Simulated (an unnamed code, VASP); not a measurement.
# H3C2N (ionic liquid BMIM+ dicyanamide at 450 K): VASP beside the unnamed code, part 2 of 2

Wanted: the spread between two codes on one cell, functional and k mesh. The cell is taken from a series of runs on this material, whose earlier steps may have relaxed, scaled, displaced or heated it; both programs get it as it stands.

VASP 6.6.1 and the unnamed code.

So far: The starting structure; the unnamed code: single point, r2SCAN with D3(BJ).

### Step 3. VASP: single point, r2SCAN with D3(BJ)

Level of this step: r2SCAN with D3(BJ), spin-polarised from a ferrimagnetic start; plane waves and PAW (C, N, H) (VASP).

The same cell, functional, mesh and smearing now go to VASP, with its own data sets.

Lines of VASP's logs that name or quote its potential files are left out.

Input file INCAR:

```
SYSTEM = H3C2N
PREC = Accurate
ENCUT = 660
EDIFF = 1E-06
NELM = 200
ISMEAR = -1
SIGMA = 0.01
LREAL = Auto
ALGO = Normal
METAGGA = R2SCAN
IVDW = 12
VDW_S6 = 1
VDW_S8 = 0.78981345
VDW_A1 = 0.49484001
VDW_A2 = 5.73083694
LASPH = .TRUE.
NELECT = 239
NBANDS = 184
ISPIN = 2
MAGMOM = -0 0 0 0 0 0 -0 0 0 -0 0 -0 -0 0 0 0 -0 0 0 -0 0 0 -0 0 -0.02 -0.01 -0.01 -0.01 -0 -0 0 0 0 0 -0 -0 0.06 0.09 0.08 0.07 0.08 0.06 0.02 0.02 0.02 -0 -0 0 0 0 0 0 0 0 0 -0 0 -0 0 0 -0 0 -0 0 0 -0 -0 0 0 0 0 -0 -0 0 -0 0 0 0 0 0 0 0 0 -0 0 -0 -0 0 -0 -0
LORBIT = 11
LWAVE = .FALSE.
LCHARG = .FALSE.
ISIF = 2
GGA_COMPAT = .FALSE.
LMIXTAU = .TRUE.
NCORE = 2
```

Input file POSCAR:

```
H3C2N
1.0
    9.9026700000      0.0000000000      0.0000000000
    0.0000000000      9.9026700000      0.0000000000
    0.0000000000      0.0000000000      9.9026700000
C N H
30 15 45
Direct
    0.0394500000      0.9238000000      0.4371400000
    0.0203700000      0.7717700000      0.4532500000
    0.8920700000      0.7146900000      0.3892100000
    0.8854800000      0.7240500000      0.2355800000
    0.7113900000      0.9087200000      0.2049200000
    0.7060000000      0.0265400000      0.1344300000
    0.8721000000      0.1552200000      0.9884000000
    0.9076500000      0.9367400000      0.1033400000
    0.7385000000      0.8697100000      0.7260100000
    0.7032900000      0.9936400000      0.6420600000
    0.5606400000      0.0434300000      0.6696700000
    0.5257100000      0.1639200000      0.5814200000
    0.3457100000      0.2621600000      0.7337300000
    0.2132300000      0.2957200000      0.7185700000
    0.0457900000      0.2881500000      0.5267400000
    0.2865900000      0.2173500000      0.5234700000
    0.1375000000      0.4300000000      0.1696600000
    0.2544400000      0.4852500000      0.0863600000
    0.2861600000      0.6323200000      0.1183800000
    0.4085900000      0.6875000000      0.0435200000
    0.3095400000      0.7779100000      0.8263900000
    0.3200200000      0.7444200000      0.6935200000
    0.4457000000      0.5673200000      0.5611800000
    0.4471300000      0.6028600000      0.8095900000
    0.9625000000      0.5912000000      0.8793900000
    0.8103800000      0.4449500000      0.7868800000
    0.6153600000      0.3730900000      0.0774900000
    0.7296100000      0.3748400000      0.2778400000
    0.2756400000      0.0354000000      0.1315300000
    0.3825200000      0.9461400000      0.3144600000
    0.8380300000      0.8548300000      0.1842300000
    0.8297200000      0.0419600000      0.0723300000
    0.3891900000      0.2140100000      0.6107500000
    0.1784700000      0.2669000000      0.5870900000
    0.3900200000      0.6887500000      0.8964900000
    0.4061400000      0.6355900000      0.6855000000
    0.0055700000      0.6932900000      0.9205100000
    0.9278100000      0.4717800000      0.8369600000
    0.7079900000      0.4074500000      0.7399000000
    0.5617700000      0.3285600000      0.9813000000
    0.6681400000      0.4357800000      0.1788000000
    0.7878600000      0.3322800000      0.3714800000
    0.2088800000      0.0340000000      0.0338400000
    0.3505200000      0.0487200000      0.2388400000
    0.4191200000      0.8628400000      0.3902800000
    0.0598800000      0.9520900000      0.3325700000
    0.9498200000      0.9789400000      0.4701800000
    0.1250200000      0.9588300000      0.4972300000
    0.1079800000      0.7190100000      0.4108300000
    0.0182500000      0.7468200000      0.5608400000
    0.8026400000      0.7625300000      0.4332200000
    0.8841600000      0.6074600000      0.4141300000
    0.8166500000      0.6481100000      0.1952500000
    0.9840900000      0.7070900000      0.1900100000
    0.6367600000      0.8599900000      0.2673600000
    0.6256800000      0.0986300000      0.1216700000
    0.7975300000      0.1722800000      0.9095800000
    0.9702300000      0.1311400000      0.9455900000
    0.8811500000      0.2455300000      0.0505100000
    0.0094800000      0.9222400000      0.0675800000
    0.6742800000      0.7841400000      0.6986700000
    0.8433900000      0.8392300000      0.7122700000
    0.7236600000      0.8891500000      0.8337500000
    0.7131100000      0.9704200000      0.5343400000
    0.7750900000      0.0752700000      0.6627000000
    0.5511500000      0.0717700000      0.7762000000
    0.4883800000      0.9623200000      0.6502500000
    0.5962400000      0.2468100000      0.5980400000
    0.5275200000      0.1366200000      0.4747700000
    0.4120300000      0.2685000000      0.8199400000
    0.1404700000      0.3362500000      0.7884300000
    0.9689000000      0.2376700000      0.5866400000
    0.0232700000      0.3955900000      0.5224500000
    0.0451000000      0.2469300000      0.4252800000
    0.2908600000      0.1850100000      0.4193700000
    0.1227600000      0.3224100000      0.1505900000
    0.1566300000      0.4432600000      0.2777100000
    0.0429800000      0.4818700000      0.1461600000
    0.2307200000      0.4753700000      0.9787600000
    0.3442900000      0.4233800000      0.1036600000
    0.3074600000      0.6443900000      0.2262300000
    0.1987100000      0.6958700000      0.0952300000
    0.4982900000      0.6270100000      0.0639000000
    0.4296300000      0.7912000000      0.0738700000
    0.2547300000      0.8571700000      0.8770500000
    0.2788700000      0.7895500000      0.6037300000
    0.3608500000      0.5079000000      0.5237600000
    0.5311800000      0.5020000000      0.5827400000
    0.4721400000      0.6436800000      0.4868700000
    0.5149000000      0.5212400000      0.8345300000
```

Input file KPOINTS:

```
Automatic mesh
0
Gamma
1 1 1
0 0 0
```

PAW data sets: C, N and H (PBE family, release 64).

The run is started by

```console
$ mpirun -np 8 vasp_gam
```

Numbers of over 12 decimals in the logs are rounded to 6 here.

The log of the run:

```text
[banner, memory and clock lines left out]
running    8 mpi-ranks, on    1 nodes
[...]
|                                                                             |
|               ----> ADVICE to this user running VASP <----                  |
|                                                                             |
|     You enforced a specific xc type in the INCAR file but a different       |
|     [... a line on the potential file left out ...]
|     I HOPE YOU KNOW WHAT YOU ARE DOING!                                     |
|                                                                             |

 LDA part: xc-table for (None), standard interpolation
 POSCAR, INCAR and KPOINTS ok, starting setup
[...]
entering main loop
       N       E                     dE             d eps       ncg     rms          rms(c)
DAV:   1     0.191881465929E+04    0.19188E+04   -0.14040E+05   736   0.147E+03
DAV:   2    -0.446131877638E+03   -0.23649E+04   -0.22211E+04   952   0.320E+02
DAV:   3    -0.691742148146E+03   -0.24561E+03   -0.24329E+03   936   0.111E+02
DAV:   4    -0.697798868343E+03   -0.60567E+01   -0.60253E+01   920   0.188E+01
DAV:   5    -0.697961307023E+03   -0.16244E+00   -0.16220E+00   984   0.281E+00BRMIX: very serious problems
 the old and the new charge density differ
 old charge density:   240.00000 new  239.00000
    0.378E+01
DAV:   6    -0.625214414238E+03    0.72747E+02   -0.67712E+01   880   0.174E+01    0.231E+01
DAV:   7    -0.588376421931E+03    0.36838E+02   -0.11938E+01   912   0.941E+00    0.104E+01
DAV:   8    -0.610153430130E+03   -0.21777E+02   -0.19433E+01   792   0.986E+00    0.801E+00
DAV:   9    -0.600543208951E+03    0.96102E+01   -0.24468E+00   824   0.370E+00    0.556E+00
[...]
DAV:  31    -0.591721615690E+03   -0.70073E-05   -0.12805E-05   816   0.114E-02    0.901E-03
DAV:  32    -0.591721623259E+03   -0.75686E-05   -0.19937E-06   648   0.534E-03    0.192E-02
DAV:  33    -0.591721622554E+03    0.70509E-06   -0.30905E-07   656   0.204E-03
   1 F= -.59421923E+03 E0= -.59421587E+03  d E =-.672446E-02  mag=     0.9058
```

From OUTCAR (step 3):

```text
  FREE ENERGIE OF THE ION-ELECTRON SYSTEM (eV)
  ---------------------------------------------------
  free  energy   TOTEN  =      -594.2192290902 eV

  energy  without entropy=     -594.2125046300  energy(sigma->0) =     -594.21586686

 magnetization (x)
# of ion       s       p       d       tot
------------------------------------------
    1       -0.000   0.000   0.000   0.000
    2       -0.000   0.000   0.000   0.000
    3        0.000   0.000   0.000   0.000
    4        0.000   0.001   0.000   0.001
    5       -0.000   0.000   0.000   0.000
    6       -0.000  -0.000   0.000  -0.000
    7        0.000  -0.000   0.000  -0.000
    8       -0.000  -0.000   0.000  -0.000
    9        0.000   0.000   0.000   0.000
   10       -0.000  -0.000   0.000  -0.000
   11        0.000  -0.000   0.000   0.000
   12       -0.000  -0.000   0.000  -0.000
   13       -0.000  -0.000   0.000  -0.000
[...]
--------------------------------------------------
tot          0.014   0.658   0.000   0.672

[... 1 further part left out ...]
```

The run ends at a pressure of -0.81 GPa, with forces up to 0.51 eV/Å.

### Step 4. Side by side

Known differences besides the potentials themselves: VASP starts from the moments at which the unnamed code ended; VASP keeps PBE cores, the unnamed code makes them for the functional; the cutoff is 500 eV in the unnamed code and 660 eV in VASP (PREC = Accurate, projectors in real space); site moments are counted in spheres of each program's own size. Total energies have different zeros and are not compared.

Both answers:

```tsv
quantity	unnamed code	VASP	difference
total moment (μB)	1.00	0.91	+0.09
moment on N39 (μB)	0.08	0.16	-0.08
moment on N38 (μB)	0.09	0.14	-0.05
moment on N40 (μB)	0.07	0.14	-0.07
moment on N41 (μB)	0.08	0.14	-0.05
moment on N37 (μB)	0.06	0.12	-0.06
moment on N42 (μB)	0.06	0.11	-0.06
```

Forces on 7 of the 90 atoms, those with the largest forces and the largest differences (eV/Å; atoms numbered as in POSCAR):

```tsv
atom	unnamed code x, y, z	VASP x, y, z
C26	0.049, 0.009, 0.019	0.396, 0.114, 0.177
C28	-0.008, 0.038, -0.025	-0.210, 0.203, -0.343
N37	0.000, 0.017, 0.018	0.170, 0.423, 0.182
N39	-0.019, -0.007, -0.009	-0.412, -0.150, -0.185
N42	0.017, -0.020, 0.034	0.248, -0.191, 0.406
N43	0.000, -0.002, 0.004	-0.258, -0.011, -0.370
N45	-0.002, 0.000, 0.002	0.137, -0.325, 0.292
```

The forces differ by 97 meV/Å r.m.s., where the r.m.s. force is 0.009 eV/Å in the unnamed code and 0.100 eV/Å in VASP: the atoms lie near their places of rest in the unnamed code, so a percentage would say little (all taken over all components). The cell carries a charge of +1 e against a uniform background, so its pressure also hangs on how the neutralising background is counted, and in a defect's cell a gap may be the spacing between its levels. The two runs ended with unlike total or site moments, perhaps in different magnetic states; the other differences may follow from that, so they don't measure the programs' precision.

### Step 5. Outcome

| Item | Value |
| --- | --- |
| difference in total moment (single point, r2SCAN with D3(BJ)) | 0.094 μB |
| r.m.s. force difference (single point, r2SCAN with D3(BJ)) | 97 meV/Å |

In words: The r.m.s. force difference is 97 meV/Å (single point, r2SCAN with D3(BJ)), beyond the 12 meV/Å picked in this series as the mark of a large difference. The runs of the single point, r2SCAN with D3(BJ) pair ended with unlike moments, so it says little about numerical agreement. By the marks of this series, far apart in the single point, r2SCAN with D3(BJ) pair: the r.m.s. force difference, 97 meV/Å. What causes the difference of the single point, r2SCAN with D3(BJ) pair stays open here. How closely two codes agree says nothing of how well the functional describes the real material.

[Lines on the potential files, build, host, timing and source positions are cut from VASP's logs without a mark.]

[Logs are printed without paths, hosts, clocks, repeated set-up lines and the standing remarks that a program may print on its own settings, such as how far it seeks lower states.]

[Hosts, paths, dates, database ids (printed as entryN), source tags and the programs' standing remarks are cut or masked in the printed files.]

[VASP runs that did not converge can be left out without a line of their own.]
